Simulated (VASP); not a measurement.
These are PBEsol GGA, VASP's PBE PAW potentials (set 64) (plane waves; VASP) values and carry that method's errors.

The input files of a VASP run:

KPOINTS:
```
Automatic mesh
0
Gamma
9 9 9
0 0 0
```

### INCAR
```
ALGO = Normal   ! blocked Davidson
EDIFF = 1E-7   ! SCF stop (eV)
LREAL = .FALSE.   ! projection in real space or not
SYSTEM = Cu3Au
LMAXMIX = 6
ISIF = 2   ! forces and stress, cell fixed
LCHARG = .TRUE.
ENCUT = 400   ! plane-wave cut-off (eV)
ISMEAR = -5   ! tetrahedra, Bloechl
GGA = PS
NEDOS = 601   ! DOS grid
LWAVE = .FALSE.
NELM = 100   ! most electronic steps
PREC = Accurate
LORBIT = 11   ! lm-projected
LASPH = .TRUE.
```

**POSCAR**
```
Cu3Au
1
    3.7137839011     0.0000000000     0.0000000000
    0.0000000000     3.7137839011    -0.0000000000
    0.0000000000    -0.0000000000     3.7137839011
Cu Au
3 1
Direct
  0.0000000000   0.5000000000   0.5000000000
  0.5000000000   0.0000000000   0.5000000000
  0.5000000000   0.5000000000   0.0000000000
  0.0000000000   0.0000000000   0.0000000000
```

POTCAR, in this order: Cu Au (PBE.64 set). Program: vasp_std.

### Question
What will the output report for the number of irreducible k-points (NKPTS), number of bands (NBANDS), largest plane-wave count, number of space-group operations, FFT grid (NGX, NGY, NGZ)?

### Answer

| Quantity | Value |
|---|---|
| number of irreducible k-points (NKPTS) | 35 |
| number of bands (NBANDS) | 26 |
| largest plane-wave count | 944 |
| number of space-group operations | 48 |
| FFT grid (NGX, NGY, NGZ) | 24 × 24 × 24 |

The compound is Cu3Au in the L1_2 structure. It was relaxed first.
